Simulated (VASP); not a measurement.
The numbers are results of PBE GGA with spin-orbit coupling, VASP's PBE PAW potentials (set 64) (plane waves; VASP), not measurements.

VASP ran on this input.

POSCAR:
```
FeS2
1
    3.3889145621     0.0000000000     0.0000000000
    0.0000000000     4.4372354314     0.0000000000
    0.0000000000    -0.0000000000     5.4090604976
Fe S
2 4
Direct
  0.0000000000   0.0000000000   0.0000000000
  0.5000000000   0.5000000000   0.5000000000
  0.0000000000   0.2054735998   0.3755779495
  0.5000000000   0.7054735998   0.1244220505
  0.5000000000   0.2945264002   0.8755779495
  0.0000000000   0.7945264002   0.6244220505
```

File KPOINTS:
```
Automatic mesh
0
Gamma
6 5 4
0 0 0
```

### INCAR
```
ALGO = Normal
EDIFF = 1E-6
ENCUT = 400
GGA = PE
GGA_COMPAT = .FALSE.
ISMEAR = 0
LASPH = .TRUE.
LCHARG = .FALSE.
LMAXMIX = 4
LREAL = .FALSE.
LSORBIT = .TRUE.
LWAVE = .FALSE.
MAGMOM = 18*0
NELM = 100
PREC = Accurate
SIGMA = 0.05
SYSTEM = FeS2
```

### KPOINTS_OPT
```
k-points along high-symmetry lines
5
Line-mode
Reciprocal
  0.000000   0.000000   0.000000 ! GAMMA
  0.000000   0.500000   0.000000 ! X

  0.000000   0.500000   0.000000 ! X
  0.000000   0.500000   0.500000 ! S

  0.000000   0.500000   0.500000 ! S
  0.000000   0.000000   0.500000 ! Y

  0.000000   0.000000   0.500000 ! Y
  0.000000   0.000000   0.000000 ! GAMMA

  0.000000   0.000000   0.000000 ! GAMMA
  0.500000   0.000000   0.000000 ! Z

  0.500000   0.000000   0.000000 ! Z
  0.500000   0.500000   0.000000 ! U

  0.500000   0.500000   0.000000 ! U
  0.500000   0.500000   0.500000 ! R

  0.500000   0.500000   0.500000 ! R
  0.500000   0.000000   0.500000 ! T

  0.500000   0.000000   0.500000 ! T
  0.500000   0.000000   0.000000 ! Z

  0.000000   0.500000   0.000000 ! X
  0.500000   0.500000   0.000000 ! U

  0.000000   0.000000   0.500000 ! Y
  0.500000   0.000000   0.500000 ! T

  0.000000   0.500000   0.500000 ! S
  0.500000   0.500000   0.500000 ! R
```

POTCAR, in this order: Fe S (PBE.64 set). Program: vasp_ncl.

The resulting files:

File OUTCAR:
```
 ion  position               nearest neighbor table
   1  0.000  0.000  0.000-   3 2.23   6 2.23   5 2.24   4 2.24   4 2.24   5 2.24
   2  0.500  0.500  0.500-   4 2.23   5 2.23   3 2.24   6 2.24   3 2.24   6 2.24
   3  0.000  0.205  0.376-   1 2.23   2 2.24   2 2.24   6 2.27
   4  0.500  0.705  0.124-   2 2.23   1 2.24   1 2.24   5 2.27
   5  0.500  0.295  0.876-   2 2.23   1 2.24   1 2.24   4 2.27
   6  0.000  0.795  0.624-   1 2.23   2 2.24   2 2.24   3 2.27
  LATTYP: Found a simple orthorhombic cell.
 ALAT       =     3.3889145621
 B/A-ratio  =     1.3093382409
 C/A-ratio  =     1.5961041208
 Subroutine PRICEL returns:
 Original cell was already a primitive cell.
 Subroutine GETGRP returns: Found  8 space group operations
The static configuration has the point symmetry C_2h.
 The point group associated with its full space group is D_2h.
The dynamic configuration has the point symmetry C_2h.
The overall configuration has the point symmetry C_2h.
 Subroutine INISYM returns: Found  8 space group operations
 Subroutine IBZKPT returns following result:
 Found     36 irreducible k-points:

 Following reciprocal coordinates:
            Coordinates               Weight
  0.000000  0.000000  0.000000      1.000000
  0.166667  0.000000  0.000000      2.000000
  0.333333  0.000000  0.000000      2.000000
  0.500000  0.000000  0.000000      1.000000
  0.000000  0.200000  0.000000      2.000000
  0.166667  0.200000  0.000000      4.000000
  0.333333  0.200000  0.000000      4.000000
  0.500000  0.200000  0.000000      2.000000
  0.000000  0.400000  0.000000      2.000000
  0.166667  0.400000  0.000000      4.000000
  0.333333  0.400000  0.000000      4.000000
  0.500000  0.400000  0.000000      2.000000
  0.000000  0.000000  0.250000      2.000000
  0.166667  0.000000  0.250000      4.000000
  0.333333  0.000000  0.250000      4.000000
  0.500000  0.000000  0.250000      2.000000
...
```

OSZICAR:
```
       N       E                     dE             d eps       ncg     rms          rms(c)
DAV:   1     0.357053524410E+03    0.35705E+03   -0.14470E+04  3456   0.141E+03
DAV:   2     0.180869868479E+02   -0.33897E+03   -0.32846E+03  3456   0.395E+02
DAV:   3    -0.355926781685E+02   -0.53680E+02   -0.51047E+02  5176   0.157E+02
DAV:   4    -0.393899338149E+02   -0.37973E+01   -0.37416E+01  5168   0.454E+01
DAV:   5    -0.394911560973E+02   -0.10122E+00   -0.10037E+00  5264   0.803E+00    0.278E+01
DAV:   6    -0.493847057758E+02   -0.98935E+01   -0.12841E+02  5304   0.145E+02    0.377E+01
DAV:   7    -0.354848275554E+02    0.13900E+02   -0.63615E+01  5400   0.147E+02    0.102E+01
DAV:   8    -0.363771145183E+02   -0.89229E+00   -0.10849E+01  4648   0.195E+01    0.632E+00
DAV:   9    -0.361313453332E+02    0.24577E+00   -0.10024E+00  5184   0.133E+01    0.214E+00
DAV:  10    -0.361207557841E+02    0.10590E-01   -0.13701E-01  5344   0.269E+00    0.722E-01
DAV:  11    -0.361214619995E+02   -0.70622E-03   -0.94540E-03  4952   0.954E-01    0.419E-01
DAV:  12    -0.361207929136E+02    0.66909E-03   -0.12706E-03  4984   0.309E-01    0.166E-01
DAV:  13    -0.361206821951E+02    0.11072E-03   -0.37207E-04  4736   0.134E-01    0.887E-02
DAV:  14    -0.361206383766E+02    0.43818E-04   -0.14043E-04  5376   0.956E-02    0.323E-02
DAV:  15    -0.361206408786E+02   -0.25020E-05   -0.15334E-05  4160   0.403E-02    0.114E-02
DAV:  16    -0.361206420969E+02   -0.12183E-05   -0.11984E-06  2720   0.867E-03    0.782E-03
DAV:  17    -0.361206422807E+02   -0.18375E-06   -0.22791E-07  2232   0.612E-03
   1 F= -.36120642E+02 E0= -.36120642E+02  d E =-.858668E-11  mag=     0.0000    -0.0000    -0.0000
       N       E                     dE             ncg
       N       E                     dE             ncg
```

OUTCAR:
```
------------------------ aborting loop because EDIFF is reached ----------------------------------------
  FORCE on cell =-STRESS in cart. coord.  units (eV):
  Direction    XX          YY          ZZ          XY          YZ          ZX
  --------------------------------------------------------------------------------------
  Total        0.0721367      0.0147239      0.0526592      0.0000000     -0.0000000      0.0000000
  in kB        1.4209272      0.2900270      1.0372656      0.0000000     -0.0000000      0.0000000
  external PRESSURE =       0.9160733 kB  Pullay stress =       0.0000000 kB
  volume of cell :       81.34
      direct lattice vectors                 reciprocal lattice vectors
     3.388914562  0.000000000  0.000000000     0.295079732  0.000000000  0.000000000
     0.000000000  4.437235431  0.000000000     0.000000000  0.225365549  0.000000000
     0.000000000  0.000000000  5.409060498     0.000000000  0.000000000  0.184874989
  FREE ENERGIE OF THE ION-ELECTRON SYSTEM (eV)
  ---------------------------------------------------
  free  energy   TOTEN  =       -36.1206422807 eV

  energy  without entropy=      -36.1206422807  energy(sigma->0) =      -36.12064228

 Ion:    1  E_soc:     -0.0132728

 Ion:    2  E_soc:     -0.0132728

 Ion:    3  E_soc:     -0.0019514

 Ion:    4  E_soc:     -0.0019514

 Ion:    5  E_soc:     -0.0019514

 Ion:    6  E_soc:     -0.0019514
```
(Selected blocks of OUTCAR.)

File OUTCAR:
```
 val. band max:        7.7654586938   @ k =   0.0000   0.4000   0.0000

 cond. band min:       8.5806810404   @ k =   0.5000   0.0000   0.5000


 Fermi energy:         7.9765177341

 k-point     1 :       0.0000    0.0000    0.0000
  band No.  band energies     occupation
      1      -8.9563      1.00000
      2      -8.9563      1.00000
      3      -6.5701      1.00000
      4      -6.5701      1.00000
      5      -4.7743      1.00000
      6      -4.7743      1.00000
      7      -4.0437      1.00000
      8      -4.0437      1.00000
      9       0.1377      1.00000
     10       0.1377      1.00000
     11       1.6602      1.00000
     12       1.6602      1.00000
     13       2.2256      1.00000
     14       2.2256      1.00000
     15       2.8406      1.00000
     16       2.8406      1.00000
     17       3.6415      1.00000
     18       3.6415      1.00000
     19       3.6875      1.00000
     20       3.6875      1.00000
     21       4.0121      1.00000
     22       4.0121      1.00000
     23       4.1691      1.00000
     24       4.1691      1.00000
     25       4.4634      1.00000
     26       4.4634      1.00000
     27       6.3313      1.00000
     28       6.3313      1.00000
     29       6.3576      1.00000
     30       6.3576      1.00000
     31       6.6178      1.00000
     32       6.6178      1.00000
     33       6.8001      1.00000
     34       6.8001      1.00000
     35       6.9466      1.00000
     36       6.9466      1.00000
     37       7.0144      1.00000
     38       7.0144      1.00000
     39       7.2944      1.00000
     40       7.2944      1.00000
     41       8.8634      0.00000
     42       8.8634      0.00000
     43       9.1388      0.00000
     44       9.1388      0.00000
     45      10.4258      0.00000
     46      10.4275      0.00000
     47      10.8258      0.00000
     48      10.8274      0.00000

 k-point     2 :       0.1667    0.0000    0.0000
  band No.  band energies     occupation
...
```

The compound is FeS2 in the marcasite structure. It was relaxed first.
